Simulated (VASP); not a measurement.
Here is the system:

```
CELL_PARAMETERS angstrom
      3.48687     0.00000     0.00000
     -1.74344     3.01972     0.00000
      0.00000     0.00000    11.76341
ATOMIC_POSITIONS crystal
  Mn 0.33333 0.66667 0.12500
  Mn 0.66667 0.33333 0.62500
  Mn 0.66667 0.33333 0.87500
  Mn 0.33333 0.66667 0.37500
  As 0.00000 0.00000 0.00000
  As 0.00000 0.00000 0.50000
  As 0.33333 0.66667 0.75000
  As 0.66667 0.33333 0.25000
```
Starting moments (μB, in the order of the record's atoms Mn Mn Mn Mn As As As As): 4.0 4.0 4.0 4.0 0.0 0.0 0.0 0.0.

Method: LDA (Ceperley-Alder, Perdew-Zunger), VASP's LDA PAW potentials (set 64) (plane waves; VASP). Run with 300 eV cut-off, 4×4×2 Γ-centred mesh, Fermi-Dirac smearing of 0.10 eV, potentials Mn_pv As.

The moments were started parallel, and other spin orders were not tried in this run.

**Question.** Give the spin-up energies of bands 34 to 47 at the high-symmetry points, in eV from the Fermi level.

**Answer.** 
```
band      Γ      M      K      A      L      H
----  -----  -----  -----  -----  -----  -----
34    -1.88  -1.56  -1.55  -1.72  -1.61  -1.63
35    -1.63  -1.56  -1.55  -1.72  -1.51  -1.41
36    -1.63  -1.55  -1.40  -1.72  -1.51  -1.41
37    -1.22  -1.44  -1.40  -0.91  -1.26  -1.28
38    -0.81  -1.28  -1.10  -0.91  -1.26  -1.28
39    -0.62  -1.27  -1.10  -0.08  -1.12  -0.98
40     0.88  -1.17  -0.91  -0.08  -1.12  -0.98
41     1.27  -1.08  -0.81   1.74  -0.42  -0.45
42     1.27   0.04  -0.17   1.74  -0.42  -0.45
43     2.62   0.37  -0.17   1.74   0.30  -0.35
44     2.62   1.02   0.16   1.74   0.30  -0.35
45     2.75   1.07   0.66   3.51   1.80   1.06
46     2.75   1.87   0.66   3.51   1.80   1.06
47     3.82   2.92   0.89   3.51   2.68   1.86
```

**Question.** Give the spin-down energies of bands 34 to 47 at the high-symmetry points, in eV from the Fermi level.

**Answer.** 
```json
[
 {"band": "34", "Γ": "0.14", "M": "0.70", "K": "0.60", "A": "0.46", "L": "0.68", "H": "0.43"},
 {"band": "35", "Γ": "0.35", "M": "0.77", "K": "0.60", "A": "0.46", "L": "0.73", "H": "0.82"},
 {"band": "36", "Γ": "0.62", "M": "0.79", "K": "0.79", "A": "0.46", "L": "0.73", "H": "0.82"},
 {"band": "37", "Γ": "0.62", "M": "0.97", "K": "0.79", "A": "0.51", "L": "0.99", "H": "0.88"},
 {"band": "38", "Γ": "0.92", "M": "0.97", "K": "1.06", "A": "0.51", "L": "0.99", "H": "0.88"},
 {"band": "39", "Γ": "1.18", "M": "0.99", "K": "1.06", "A": "1.31", "L": "1.08", "H": "1.17"},
 {"band": "40", "Γ": "1.33", "M": "1.13", "K": "1.09", "A": "1.31", "L": "1.08", "H": "1.17"},
 {"band": "41", "Γ": "1.33", "M": "1.16", "K": "1.34", "A": "2.16", "L": "1.15", "H": "1.25"},
 {"band": "42", "Γ": "1.46", "M": "1.88", "K": "1.51", "A": "2.16", "L": "1.15", "H": "1.25"},
 {"band": "43", "Γ": "3.36", "M": "1.91", "K": "1.51", "A": "2.16", "L": "1.98", "H": "1.60"},
 {"band": "44", "Γ": "3.36", "M": "2.11", "K": "1.85", "A": "2.16", "L": "1.98", "H": "1.60"},
 {"band": "45", "Γ": "3.55", "M": "2.22", "K": "2.00", "A": "4.49", "L": "3.07", "H": "2.31"},
 {"band": "46", "Γ": "3.55", "M": "3.23", "K": "2.00", "A": "4.49", "L": "3.07", "H": "2.31"},
 {"band": "47", "Γ": "4.88", "M": "3.88", "K": "2.56", "A": "4.49", "L": "3.70", "H": "3.19"}
]
```

It has no gap at this level: it comes out as a metal or semimetal.

The structure was generated: MnAs was put into an ordered model structure, which need not be its known phase. The cell was not relaxed at this level. The k-mesh is coarse (spacing up to 0.52 per Å, 2π included), so the numbers may not be converged in it.
